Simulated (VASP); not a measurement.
# A VASP 6.6.1 single-point calculation on K₂Te

INCAR

```
ISIF = 2
GGA = PS
IBRION = -1
SIGMA = 0.01
LASPH = .TRUE.
ISMEAR = 0
NSW = 0
EDIFF = 1E-6
PREC = Accurate
LWAVE = .FALSE.
LCHARG = .FALSE.
NELM = 120
LREAL = .FALSE.
NBANDS = 19
ENCUT = 520
```

KPOINTS

```
KPOINTS created by Atomic Simulation Environment
0
Gamma
6 6 6
0 0 0
```

POSCAR

```
Te K
 1.0000000000000000
    -0.0000000000000000    4.0908734095071928    4.0908734095071928
     4.0908734095071928   -0.0000000000000000    4.0908734095071928
     4.0908734095071928    4.0908734095071928   -0.0000000000000000
 Te  K
   1   2
Cartesian
  0.0000000000000000  0.0000000000000000 -0.0000000000000000
  2.0454367047535964  2.0454367047535964  2.0454367047535964
  6.1363101142607892  6.1363101142607892  6.1363101142607892
```

The recommended PBE PAW datasets give the neutral cell 24 valence electrons.

Command

```
mpirun -np 1 vasp_std
```

**Question.** How does this run end, and what does it give?

**Answer.** It converged. Results: gap between bands v and c on the k mesh 2.09 eV; least direct gap on the k mesh 2.14 eV; pressure -0.4 GPa. Band v is the last that the valence electrons fill when counted band by band, and c is the next.

OSZICAR

```
N       E                     dE             d eps       ncg     rms          rms(c)
DAV:   1     0.142852379690E+03    0.14285E+03   -0.10348E+04   608   0.104E+03
DAV:   2     0.156777973468E+01   -0.14128E+03   -0.13821E+03   683   0.281E+02
DAV:   3    -0.909311164072E+01   -0.10661E+02   -0.10623E+02  1122   0.599E+01
DAV:   4    -0.941494121346E+01   -0.32183E+00   -0.32168E+00   836   0.979E+00
DAV:   5    -0.943661219024E+01   -0.21671E-01   -0.21670E-01   954   0.154E+00    0.440E+00
DAV:   6    -0.886250306498E+01    0.57411E+00   -0.11361E+00   650   0.303E+00    0.355E+00
DAV:   7    -0.876695408864E+01    0.95549E-01   -0.69634E-01   733   0.226E+00    0.197E+00
DAV:   8    -0.878230616672E+01   -0.15352E-01   -0.97405E-02   752   0.134E+00    0.378E-01
DAV:   9    -0.878105976380E+01    0.12464E-02   -0.22576E-02   905   0.443E-01    0.150E-01
DAV:  10    -0.878309020740E+01   -0.20304E-02   -0.58865E-03   686   0.262E-01    0.726E-02
DAV:  11    -0.878344624428E+01   -0.35604E-03   -0.15914E-03   831   0.138E-01    0.257E-02
DAV:  12    -0.878348610991E+01   -0.39866E-04   -0.97635E-05   816   0.334E-02    0.203E-02
DAV:  13    -0.878353402782E+01   -0.47918E-04   -0.17624E-04   805   0.445E-02    0.113E-02
DAV:  14    -0.878353554838E+01   -0.15206E-05   -0.58985E-06   682   0.946E-03    0.110E-02
DAV:  15    -0.878353631367E+01   -0.76529E-06   -0.19652E-06   572   0.799E-03
   1 F= -.87835363E+01 E0= -.87835363E+01  d E =-.279376E-47
```

On sound settings PBEsol gives a gap of 2.09 eV on its mesh and a pressure of -0.4 GPa for the intended cell.

The VASP run behind this (3 atoms in its input) took 64 s on one MPI rank of Intel Xeon Platinum 8488C. The host was shared with other jobs, which can slow a run.
